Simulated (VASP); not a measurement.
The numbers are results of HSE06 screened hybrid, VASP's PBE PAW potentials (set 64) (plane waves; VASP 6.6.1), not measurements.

Input for VASP

### POSCAR
```
Al35N36
1
    4.6932676572    -8.1289780182     0.0000000000
    4.6932676572     8.1289780182     0.0000000000
    0.0000000000     0.0000000000    10.0192026154
Al N
35 36
Direct
  0.2219470794   0.1110757876   0.2489640794
  0.1103663711   0.2209115666   0.9995540322
  0.2217210253   0.1102269382   0.7504446997
  0.1117738113   0.2202551020   0.5011060454
  0.2223369116   0.4444192580   0.2480974094
  0.1103059810   0.5557787317   0.9995500690
  0.2167997834   0.4415375314   0.7501448829
  0.1117160647   0.5579099220   0.5010693388
  0.2219159997   0.7773840426   0.2489503058
  0.1109206011   0.8886618170   0.0002515521
  0.2217215037   0.7777325262   0.7504635129
  0.1107732507   0.8886349869   0.4993910846
  0.5548960078   0.1106895746   0.2494647593
  0.4437169283   0.2208661976   0.9995998262
  0.5556225681   0.1108935028   0.7496841909
  0.4414211483   0.2202857103   0.5011207090
  0.5549645080   0.4444395924   0.2482298722
  0.4442233595   0.5553082995   0.9979913740
  0.5579031972   0.4415187921   0.7502481084
  0.5549798688   0.7770634645   0.2481401966
  0.4436812956   0.8891841375   0.9995836810
  0.5579240691   0.7826568951   0.7502100968
  0.4414680579   0.8875740351   0.5010803960
  0.8887723588   0.1107311254   0.2494907984
  0.7775378658   0.2219585901   0.0000972002
  0.8884408502   0.1109506588   0.7496846429
  0.7774127915   0.2219566707   0.4987764470
  0.8887600341   0.4446362199   0.2494947595
  0.7786004756   0.5557998805   0.9996330370
  0.8884644460   0.4437658765   0.7496626077
  0.7790871464   0.5579748522   0.5011003029
  0.8883958669   0.7774692723   0.2489470180
  0.7786519222   0.8892469525   0.9995998893
  0.8892105507   0.7777686577   0.7504443832
  0.7791117358   0.8875980863   0.5010612375
  0.2214801342   0.1100030627   0.4409133260
  0.1106893674   0.2212001867   0.1896087764
  0.2218055417   0.1104194517   0.9408498721
  0.1104832618   0.2208538086   0.6916066550
  0.1971133466   0.4317522256   0.4346882943
  0.1107063452   0.5559931419   0.1896030435
  0.2204270117   0.4433960755   0.9420939656
  0.1105044659   0.5558847956   0.6915669846
  0.2214356458   0.7779095317   0.4409234047
  0.1108174782   0.8886842456   0.1910956431
  0.2217541260   0.7777066126   0.9408795829
  0.1108502860   0.8885624846   0.6908458723
  0.5548274788   0.1106490595   0.4409636644
  0.4434654452   0.2211807597   0.1896744426
  0.5557119989   0.1110107679   0.9405740194
  0.4435182515   0.2208616414   0.6916488963
  0.5674915748   0.4318873531   0.4348339637
  0.4440998676   0.5553135025   0.1898363722
  0.5561240216   0.4433703110   0.9421806645
  0.4442022051   0.5552351893   0.7201534788
  0.5675949038   0.8021853127   0.4347152579
  0.4434316928   0.8887473847   0.1896426675
  0.5561708356   0.7791590764   0.9421797492
  0.4434845548   0.8888437824   0.6915865234
  0.8887239446   0.1106765461   0.4410187428
  0.7774711669   0.2220278664   0.1914236599
  0.8884989777   0.1110528659   0.9405400105
  0.7775378812   0.2219171964   0.6904857580
  0.8887071579   0.4445437913   0.4409712971
  0.7781942946   0.5560079155   0.1896579945
  0.8884405175   0.4438144236   0.9405185548
  0.7785578571   0.5559485389   0.6916313568
  0.8894434575   0.7779477330   0.4409091098
  0.7782333085   0.8888092362   0.1896214610
  0.8890950086   0.7777451327   0.9408640307
  0.7785511516   0.8888977359   0.6916123573
```

**INCAR**
```
AEXX  =  0.25
ALGO  =  Normal
EDIFF  =  1E-5
ENCUT  =  400
GGA  =  PE
HFSCREEN  =  0.2
ISIF  =  0
ISMEAR  =  0
ISPIN  =  2
ISYM  =  0
LASPH  =  .TRUE.
LCHARG  =  .FALSE.
LHFCALC  =  .TRUE.
LORBIT  =  10
LREAL  =  Auto
LWAVE  =  .FALSE.
MAGMOM  =  71*0.0141
NELM  =  50
NELMIN  =  4
NUPDOWN  =  1
PREC  =  Normal
PRECFOCK  =  Fast
SIGMA  =  0.05
SYSTEM  =  Al35N36
```

File KPOINTS:
```
Automatic mesh
0
G
  1 1 1
0 0 0
```

POTCAR, in this order: Al N (PBE.64 set). Program: vasp_gam. Read from the step before: WAVECAR.

Output of the run:

**OSZICAR**
```
       N       E                     dE             d eps       ncg     rms          rms(c)
DAV:   1    -0.612829041910E+03   -0.61283E+03   -0.17945E+01   860   0.864E+00    0.494E+01
DAV:   2    -0.612986980106E+03   -0.15794E+00   -0.51290E-01   834   0.179E+00    0.338E+01
DAV:   3    -0.612973251925E+03    0.13728E-01   -0.90562E-02   800   0.755E-01    0.209E+01
DAV:   4    -0.612965812159E+03    0.74398E-02   -0.12182E-02   800   0.271E-01    0.124E+01
DAV:   5    -0.612962134202E+03    0.36780E-02   -0.25328E-03   794   0.128E-01    0.727E+00
DAV:   6    -0.612960950154E+03    0.11840E-02   -0.79172E-04   800   0.710E-02    0.425E+00
DAV:   7    -0.612960532757E+03    0.41740E-03   -0.19628E-04   794   0.484E-02    0.247E+00
DAV:   8    -0.612960398695E+03    0.13406E-03   -0.13110E-04   848   0.379E-02    0.140E+00
DAV:   9    -0.612960363708E+03    0.34987E-04   -0.63947E-05   845   0.243E-02    0.774E-01
DAV:  10    -0.612960353485E+03    0.10223E-04   -0.14679E-05   560   0.132E-02    0.447E-01
DAV:  11    -0.612960350687E+03    0.27982E-05   -0.61995E-06   474   0.821E-03
   1 F= -.61296035E+03 E0= -.61296035E+03  d E =-.983580E-16  mag=     1.0000
```

**OUTCAR**
```
------------------------ aborting loop because EDIFF is reached ----------------------------------------
  volume of cell :      764.49
      direct lattice vectors                 reciprocal lattice vectors
     4.693267657 -8.128978018  0.000000000     0.106535582 -0.061508347  0.000000000
     4.693267657  8.128978018  0.000000000     0.106535582  0.061508347  0.000000000
     0.000000000  0.000000000 10.019202615     0.000000000  0.000000000  0.099808342
  FREE ENERGIE OF THE ION-ELECTRON SYSTEM (eV)
  ---------------------------------------------------
  free  energy   TOTEN  =      -612.9603506868 eV

  energy  without entropy=     -612.9603506868  energy(sigma->0) =     -612.96035069

  exchange ACFDT corr.  =         0.00000000  see jH, gK, PRB 81, 115126

 total charge

# of ion       s       p       d       tot
------------------------------------------
    1        0.411   0.447   0.000   0.858
    2        0.413   0.450   0.000   0.863
    3        0.412   0.450   0.000   0.862
    4        0.418   0.458   0.000   0.876
    5        0.412   0.449   0.000   0.861
    6        0.413   0.450   0.000   0.863
    7        0.414   0.456   0.000   0.870
    8        0.418   0.458   0.000   0.876
    9        0.411   0.447   0.000   0.858
   10        0.412   0.448   0.000   0.860
   11        0.412   0.450   0.000   0.862
   12        0.415   0.451   0.000   0.865
   13        0.411   0.444   0.000   0.855
   14        0.413   0.450   0.000   0.863
   15        0.412   0.449   0.000   0.861
   16        0.418   0.458   0.000   0.876
   17        0.412   0.449   0.000   0.861
   18        0.409   0.443   0.000   0.852
   19        0.414   0.456   0.000   0.870
   20        0.412   0.449   0.000   0.861
   21        0.413   0.450   0.000   0.863
   22        0.414   0.456   0.000   0.870
   23        0.418   0.458   0.000   0.876
   24        0.411   0.444   0.000   0.855
   25        0.411   0.446   0.000   0.857
   26        0.412   0.449   0.000   0.861
   27        0.410   0.443   0.000   0.853
   28        0.411   0.444   0.000   0.855
   29        0.413   0.450   0.000   0.863
   30        0.412   0.449   0.000   0.861
   31        0.418   0.458   0.000   0.876
   32        0.411   0.447   0.000   0.858
   33        0.413   0.450   0.000   0.863
   34        0.412   0.450   0.000   0.862
   35        0.418   0.458   0.000   0.876
   36        1.229   2.600   0.000   3.829
   37        1.229   2.597   0.000   3.826
   38        1.228   2.599   0.000   3.828
   39        1.229   2.601   0.000   3.830
   40        1.263   2.460   0.000   3.722
   41        1.229   2.597   0.000   3.826
   42        1.230   2.590   0.000   3.820
   43        1.229   2.601   0.000   3.830
   44        1.229   2.600   0.000   3.829
   45        1.228   2.598   0.000   3.826
   46        1.229   2.599   0.000   3.828
   47        1.228   2.596   0.000   3.824
   48        1.235   2.574   0.000   3.808
   49        1.229   2.597   0.000   3.826
   50        1.228   2.598   0.000   3.826
   51        1.229   2.601   0.000   3.830
   52        1.262   2.460   0.000   3.722
   53        1.228   2.594   0.000   3.822
   54        1.230   2.590   0.000   3.820
   55        1.274   2.435   0.000   3.709
   56        1.262   2.460   0.000   3.723
   57        1.229   2.597   0.000   3.826
   58        1.230   2.590   0.000   3.820
   59        1.229   2.601   0.000   3.830
   60        1.235   2.574   0.000   3.808
   61        1.228   2.594   0.000   3.822
   62        1.228   2.598   0.000   3.826
   63        1.228   2.595   0.000   3.823
   64        1.235   2.574   0.000   3.809
   65        1.229   2.597   0.000   3.826
   66        1.228   2.598   0.000   3.826
   67        1.229   2.601   0.000   3.830
   68        1.229   2.600   0.000   3.829
   69        1.229   2.597   0.000   3.826
   70        1.228   2.599   0.000   3.828
   71        1.229   2.601   0.000   3.830
--------------------------------------------------
tot         58.858 108.631   0.000 167.489

 magnetization (x)

# of ion       s       p       d       tot
------------------------------------------
    1       -0.000   0.000   0.000   0.000
    2       -0.000  -0.000   0.000  -0.001
    3       -0.000  -0.000   0.000  -0.000
    4       -0.003  -0.003   0.000  -0.006
    5       -0.002  -0.003   0.000  -0.005
    6       -0.000  -0.000   0.000  -0.001
    7        0.003   0.005   0.000   0.008
    8       -0.003  -0.003   0.000  -0.006
    9       -0.000   0.000   0.000   0.000
   10       -0.000  -0.000   0.000  -0.000
   11       -0.000  -0.000   0.000  -0.000
   12       -0.001  -0.000   0.000  -0.001
   13       -0.000  -0.000   0.000  -0.001
   14       -0.000  -0.000   0.000  -0.001
...
```
(Selected blocks of OUTCAR.)

The supercell is sampled at Γ alone, which is coarse: total energies, pressure and levels can be off, energies of defects by several tenths of an eV.

The cell is a supercell with a defect, built from AlN (wurtzite): vac_Al, neutral. NUPDOWN = 1 holds the total moment at 1 μB, a low-spin state in which one N neighbour of the vacancy points against the other three. The high-spin state, with the holes' spins parallel, is expected to be the ground state, so this energy shouldn't be taken as the ground state's. The cell's shape comes from a PBE relaxation.
